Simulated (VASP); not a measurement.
All values below come from AM05 GGA, VASP's PBE PAW potentials (set 64) (plane waves; VASP).

VASP input:

POSCAR:
```
HfS2
1.0
  1.7996915223  -3.1171569445   0.0000000000
  1.7996915223   3.1171569445   0.0000000000
  0.0000000000   0.0000000000   6.4109779176
Hf S
1 2
Cartesian
  0.0000000000   0.0000000000   6.4109779176
  1.7996915223   1.0390543929   1.4407734694
  1.7996915223  -1.0390543929   4.9702044482
```

KPOINTS:
```
Automatic
0
Gamma
  6 6 3
```

**INCAR**
```
ALGO = Normal
EDIFF = 1E-6
EDIFFG = -0.02
ENCUT = 520
GGA = AM
IBRION = 2
ISIF = 3
ISMEAR = 0
LASPH = .TRUE.
LCHARG = .FALSE.
LMAXMIX = 6
LREAL = .FALSE.
LWAVE = .FALSE.
NELM = 100
NSW = 60
PREC = Accurate
SIGMA = 0.05
SYSTEM = HfS2
```

POTCAR, in this order: Hf_pv S (PBE.64 set). Program: vasp_std.

Output of the run:

File OSZICAR:
```
       N       E                     dE             d eps       ncg     rms          rms(c)
DAV:   1     0.982119609594E+02    0.98212E+02   -0.11085E+04   518   0.129E+03
DAV:   2    -0.183304795680E+02   -0.11654E+03   -0.11446E+03   636   0.254E+02
DAV:   3    -0.248778094496E+02   -0.65473E+01   -0.65337E+01   720   0.546E+01
DAV:   4    -0.249636921307E+02   -0.85883E-01   -0.85868E-01   651   0.726E+00
DAV:   5    -0.249658619983E+02   -0.21699E-02   -0.21697E-02   743   0.103E+00    0.527E+01
DAV:   6    -0.234576435410E+02    0.15082E+01   -0.47728E+00   601   0.111E+01    0.382E+01
DAV:   7    -0.234031259076E+02    0.54518E-01   -0.18095E+00   664   0.848E+00    0.367E+00
DAV:   8    -0.233375951633E+02    0.65531E-01   -0.31114E-01   559   0.362E+00    0.200E+00
DAV:   9    -0.233357223015E+02    0.18729E-02   -0.37296E-02   680   0.121E+00    0.811E-01
DAV:  10    -0.233357867775E+02   -0.64476E-04   -0.29461E-03   650   0.325E-01    0.294E-01
DAV:  11    -0.233359814335E+02   -0.19466E-03   -0.81405E-04   658   0.176E-01    0.349E-01
DAV:  12    -0.233359318127E+02    0.49621E-04   -0.17131E-04   664   0.754E-02    0.843E-02
DAV:  13    -0.233359395367E+02   -0.77240E-05   -0.20086E-05   688   0.317E-02    0.103E-02
DAV:  14    -0.233359426826E+02   -0.31459E-05   -0.41809E-06   643   0.137E-02    0.703E-03
DAV:  15    -0.233359428215E+02   -0.13888E-06   -0.19493E-07   486   0.335E-03
   1 F= -.23335943E+02 E0= -.23335943E+02  d E =-.233359E+02
       N       E                     dE             d eps       ncg     rms          rms(c)
DAV:   1    -0.233362617118E+02   -0.31903E-03   -0.21871E-02   531   0.998E-01    0.420E-01
DAV:   2    -0.233360898030E+02    0.17191E-03   -0.14062E-03   636   0.265E-01    0.143E-01
DAV:   3    -0.233360234916E+02    0.66311E-04   -0.12639E-04   594   0.771E-02    0.530E-02
DAV:   4    -0.233360170467E+02    0.64449E-05   -0.32467E-05   664   0.417E-02    0.371E-02
DAV:   5    -0.233360173237E+02   -0.27699E-06   -0.13951E-06   500   0.885E-03
   2 F= -.23336017E+02 E0= -.23336017E+02  d E =-.745022E-04
       N       E                     dE             d eps       ncg     rms          rms(c)
DAV:   1    -0.233360752343E+02   -0.58188E-04   -0.24308E-03   538   0.332E-01    0.148E-01
DAV:   2    -0.233360540861E+02    0.21148E-04   -0.16051E-04   629   0.890E-02    0.520E-02
DAV:   3    -0.233360459740E+02    0.81121E-05   -0.15120E-05   601   0.264E-02    0.186E-02
DAV:   4    -0.233360446910E+02    0.12830E-05   -0.35652E-06   657   0.138E-02    0.125E-02
DAV:   5    -0.233360445499E+02    0.14111E-06   -0.16267E-07   339   0.303E-03
   3 F= -.23336045E+02 E0= -.23336045E+02  d E =-.101728E-03
       N       E                     dE             d eps       ncg     rms          rms(c)
DAV:   1    -0.233364148431E+02   -0.37015E-03   -0.18329E-02   510   0.840E-01    0.121E-01
DAV:   2    -0.233362620781E+02    0.15277E-03   -0.92489E-04   545   0.225E-01    0.854E-02
DAV:   3    -0.233362212143E+02    0.40864E-04   -0.66531E-05   630   0.537E-02    0.440E-02
DAV:   4    -0.233362005344E+02    0.20680E-04   -0.39405E-05   636   0.383E-02    0.141E-02
DAV:   5    -0.233361984403E+02    0.20941E-05   -0.55753E-06   678   0.158E-02    0.128E-02
DAV:   6    -0.233361982105E+02    0.22981E-06   -0.64695E-07   367   0.627E-03
   4 F= -.23336198E+02 E0= -.23336198E+02  d E =-.153661E-03
       N       E                     dE             d eps       ncg     rms          rms(c)
DAV:   1    -0.233385702641E+02   -0.23718E-02   -0.16436E-01   510   0.252E+00    0.369E-01
DAV:   2    -0.233372162072E+02    0.13541E-02   -0.82726E-03   517   0.671E-01    0.253E-01
DAV:   3    -0.233368466962E+02    0.36951E-03   -0.58897E-04   623   0.160E-01    0.133E-01
DAV:   4    -0.233366581089E+02    0.18859E-03   -0.36324E-04   615   0.116E-01    0.421E-02
DAV:   5    -0.233366418865E+02    0.16222E-04   -0.50597E-05   701   0.476E-02    0.386E-02
DAV:   6    -0.233366427865E+02   -0.90004E-06   -0.69231E-06   601   0.189E-02
   5 F= -.23336643E+02 E0= -.23336643E+02  d E =-.598237E-03
       N       E                     dE             d eps       ncg     rms          rms(c)
DAV:   1    -0.233450319560E+02   -0.83901E-02   -0.65285E-01   510   0.502E+00    0.745E-01
DAV:   2    -0.233397513098E+02    0.52806E-02   -0.32736E-02   517   0.134E+00    0.510E-01
DAV:   3    -0.233382882906E+02    0.14630E-02   -0.22771E-03   623   0.315E-01    0.273E-01
DAV:   4    -0.233375129118E+02    0.77538E-03   -0.14901E-03   608   0.233E-01    0.837E-02
DAV:   5    -0.233374493500E+02    0.63562E-04   -0.21125E-04   693   0.967E-02    0.761E-02
DAV:   6    -0.233374566642E+02   -0.73142E-05   -0.28673E-05   623   0.381E-02    0.231E-02
DAV:   7    -0.233374572044E+02   -0.54017E-06   -0.49681E-06   601   0.132E-02
   6 F= -.23337457E+02 E0= -.23337457E+02  d E =-.141265E-02
       N       E                     dE             d eps       ncg     rms          rms(c)
DAV:   1    -0.233681371311E+02   -0.30680E-01   -0.25832E+00   510   0.998E+00    0.153E+00
DAV:   2    -0.233480838953E+02    0.20053E-01   -0.12844E-01   517   0.265E+00    0.104E+00
DAV:   3    -0.233423383948E+02    0.57455E-02   -0.85058E-03   623   0.613E-01    0.574E-01
DAV:   4    -0.233390612890E+02    0.32771E-02   -0.62293E-03   608   0.470E-01    0.168E-01
DAV:   5    -0.233387963028E+02    0.26499E-03   -0.91788E-04   693   0.200E-01    0.147E-01
DAV:   6    -0.233388359765E+02   -0.39674E-04   -0.12190E-04   617   0.774E-02    0.498E-02
DAV:   7    -0.233388386337E+02   -0.26572E-05   -0.23769E-05   601   0.282E-02    0.282E-02
DAV:   8    -0.233388407614E+02   -0.21278E-05   -0.28887E-06   596   0.122E-02    0.112E-02
DAV:   9    -0.233388425409E+02   -0.17794E-05   -0.25513E-06   626   0.118E-02    0.362E-03
DAV:  10    -0.233388429174E+02   -0.37654E-06   -0.32966E-07   318   0.430E-03
   7 F= -.23338843E+02 E0= -.23338843E+02  d E =-.279837E-02
```

**OUTCAR**
```
------------------------ aborting loop because EDIFF is reached ----------------------------------------
  FORCE on cell =-STRESS in cart. coord.  units (eV):
  Direction    XX          YY          ZZ          XY          YZ          ZX
  --------------------------------------------------------------------------------------
  Total       -0.0230932     -0.0230932      0.0595986     -0.0000000      0.0000000      0.0000000
  in kB       -0.5008817     -0.5008817      1.2926693     -0.0000000      0.0000000      0.0000000
  external PRESSURE =       0.0969686 kB  Pullay stress =       0.0000000 kB
  volume of cell :       73.87
      direct lattice vectors                 reciprocal lattice vectors
     1.800287056 -3.118188439 -0.000000000     0.277733486 -0.160349514  0.000000000
     1.800287056  3.118188439  0.000000000     0.277733486  0.160349514  0.000000000
     0.000000000  0.000000000  6.579382855     0.000000000 -0.000000000  0.151989939
  FREE ENERGIE OF THE ION-ELECTRON SYSTEM (eV)
  ---------------------------------------------------
  free  energy   TOTEN  =       -23.3388429174 eV

  energy  without entropy=      -23.3388429174  energy(sigma->0) =      -23.33884292

 reached required accuracy - stopping structural energy minimisation
```
(Selected blocks of OUTCAR.)

File CONTCAR:
```
HfS2
   1.00000000000000
     1.8002870562365605   -3.1181884393329384   -0.0000000000000000
     1.8002870562365605    3.1181884393329384    0.0000000000000000
     0.0000000000000000    0.0000000000000000    6.5793828552152833
  Hf              S
     1     2
Direct
     0.0000000000000000    0.0000000000000000    0.0000000000000000
     0.3333330000000032    0.6666669999999968    0.2185043495226668
     0.6666669999999968    0.3333330000000032    0.7814956504773332
```

Energy and stress use the plane-wave basis of the starting cell. Without a dispersion term in the relaxation, distances and binding between the weakly bound layers, chains or molecules are unreliable, and so is what depends on them.

The compound is HfS2 in the 1T layered structure. This run relaxes it. Symmetry was kept, so distortions that lower it aren't found. The start is the result of an earlier pass.
